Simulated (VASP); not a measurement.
Calculation: PBEsol GGA, VASP's PBE PAW potentials (set 64) (plane waves; VASP 6.6.1).

The input files of a VASP run:

POSCAR:
```
AgF
1
    0.0000000000     2.2699732466     2.2699732466
    2.2699732466    -0.0000000000     2.2699732466
    2.2699732466     2.2699732466     0.0000000000
Ag F
1 1
Direct
  0.0000000000   0.0000000000   0.0000000000
  0.5000000000   0.5000000000   0.5000000000
```

### INCAR
```
# general
SYSTEM  = AgF
PREC    = Accurate
ENCUT   = 620
LREAL   = .FALSE.   # projection in real space or not
LASPH   = .TRUE.   # aspherical one-centre terms

# electronic loop
EDIFF   = 1E-6
NELM    = 100
ALGO    = Normal   # blocked Davidson
LMAXMIX = 4   # l cut-off of mixed one-centre charges

# smearing
ISMEAR  = 1
SIGMA   = 0.1   # width (eV)

# functional
GGA     = PS   # PBEsol

# ions
IBRION  = 2
NSW     = 40   # most ionic steps
ISIF    = 3   # ions, shape and volume
EDIFFG  = -0.02
PSTRESS = 300   # kbar

# output
LWAVE   = .FALSE.
LCHARG  = .FALSE.
```

File KPOINTS:
```
Automatic mesh
0
Gamma
14 14 14
0 0 0
```

POTCAR, in this order: Ag F (PBE.64 set). Program: vasp_std.

Output of the run:

OSZICAR:
```
       N       E                     dE             d eps       ncg     rms          rms(c)
DAV:   1     0.121660620797E+03    0.12166E+03   -0.11313E+04  2704   0.159E+03
DAV:   2    -0.346405891994E+01   -0.12512E+03   -0.11763E+03  3014   0.332E+02
DAV:   3    -0.707950538011E+01   -0.36154E+01   -0.36046E+01  2999   0.608E+01
DAV:   4    -0.709338027526E+01   -0.13875E-01   -0.13875E-01  2909   0.398E+00
DAV:   5    -0.709345881012E+01   -0.78535E-04   -0.78535E-04  2964   0.303E-01    0.928E+00
DAV:   6    -0.655370815978E+01    0.53975E+00   -0.16780E+00  2854   0.206E+01    0.710E+00
DAV:   7    -0.653269700324E+01    0.21011E-01   -0.15131E-01  2714   0.607E+00    0.453E+00
DAV:   8    -0.652510875413E+01    0.75882E-02   -0.39226E-02  2829   0.239E+00    0.679E-01
DAV:   9    -0.652335578962E+01    0.17530E-02   -0.44859E-03  2854   0.105E+00    0.587E-02
DAV:  10    -0.652339026514E+01   -0.34476E-04   -0.33866E-04  2744   0.196E-01    0.657E-02
DAV:  11    -0.652338973836E+01    0.52678E-06   -0.57584E-06  2809   0.439E-02
   1 F= -.21430995E+01 E0= -.21431765E+01  d E =-.214310E+01
```

File OUTCAR:
```
------------------------ aborting loop because EDIFF is reached ----------------------------------------
  FORCE on cell =-STRESS in cart. coord.  units (eV):
  Direction    XX          YY          ZZ          XY          YZ          ZX
  --------------------------------------------------------------------------------------
  Total        4.3407369      4.3407369      4.3407369      0.0000000     -0.0000000      0.0000000
  in kB      297.2910487    297.2910487    297.2910487      0.0000000     -0.0000000      0.0000000
  external PRESSURE =      -2.7089513 kB  Pullay stress =     300.0000000 kB
  volume of cell :       23.39
      direct lattice vectors                 reciprocal lattice vectors
     0.000000000  2.269973247  2.269973247    -0.220266913  0.220266913  0.220266913
     2.269973247  0.000000000  2.269973247     0.220266913 -0.220266913  0.220266913
     2.269973247  2.269973247  0.000000000     0.220266913  0.220266913 -0.220266913
 POSITION                                       TOTAL-FORCE (eV/Angst)
 -----------------------------------------------------------------------------------
      0.00000      0.00000      0.00000         0.000000     -0.000000     -0.000000
      2.26997      2.26997      2.26997        -0.000000      0.000000      0.000000
 -----------------------------------------------------------------------------------
    total drift:                                0.000000      0.000000      0.000000
  FREE ENERGIE OF THE ION-ELECTRON SYSTEM (eV)
  ---------------------------------------------------
  free  energy   TOTEN  =        -6.5233897384 eV

  energy  without entropy=       -6.5236205957  energy(sigma->0) =       -6.52346669
  enthalpy is  TOTEN    =        -2.1430995371 eV   P V=        4.3802902012

 reached required accuracy - stopping structural energy minimisation
```
(Selected blocks of OUTCAR.)

**OUTCAR**
```
 val. band max:        6.4476329920   @ k =  -0.2857   0.2857   0.0000

 cond. band min:       6.4977663007   @ k =  -0.2857   0.2143   0.0000


 Fermi energy:         6.4808179115

 k-point     1 :       0.0000    0.0000    0.0000
  band No.  band energies     occupation
      1     -17.5355      2.00000
      2       1.6117      2.00000
      3       1.6117      2.00000
      4       1.6117      2.00000
      5       3.6170      2.00000
      6       3.6170      2.00000
      7       3.6170      2.00000
      8       4.1852      2.00000
      9       4.1852      2.00000
     10       5.2533      2.00000
     11      21.4838      0.00000
     12      26.1810      0.00000
     13      26.1810      0.00000

 k-point     2 :       0.0714    0.0000    0.0000
  band No.  band energies     occupation
      1     -17.5174      2.00000
      2       1.3490      2.00000
      3       1.4675      2.00000
      4       1.4675      2.00000
      5       3.6695      2.00000
      6       3.6695      2.00000
      7       3.6794      2.00000
      8       4.3489      2.00000
      9       4.3489      2.00000
     10       5.5483      2.00000
     11      21.3162      0.00000
     12      25.2401      0.00000
     13      25.7181      0.00000

 k-point     3 :       0.1429    0.0000    0.0000
  band No.  band energies     occupation
      1     -17.4667      2.00000
      2       0.7637      2.00000
      3       1.1346      2.00000
      4       1.1346      2.00000
      5       3.8037      2.00000
      6       3.8037      2.00000
      7       3.8182      2.00000
      8       4.7529      2.00000
      9       4.7529      2.00000
     10       6.2819      2.01656
     11      20.4972      0.00000
     12      24.4679      0.00000
     13      24.6314      0.00000

 k-point     4 :       0.2143    0.0000    0.0000
  band No.  band energies     occupation
      1     -17.3926      2.00000
      2       0.1118      2.00000
      3       0.7568      2.00000
...
```

The structure was generated: AgF was put into the rock salt type (Fm-3m), which need not be its known phase. It was relaxed first under an external pressure of 30 GPa.
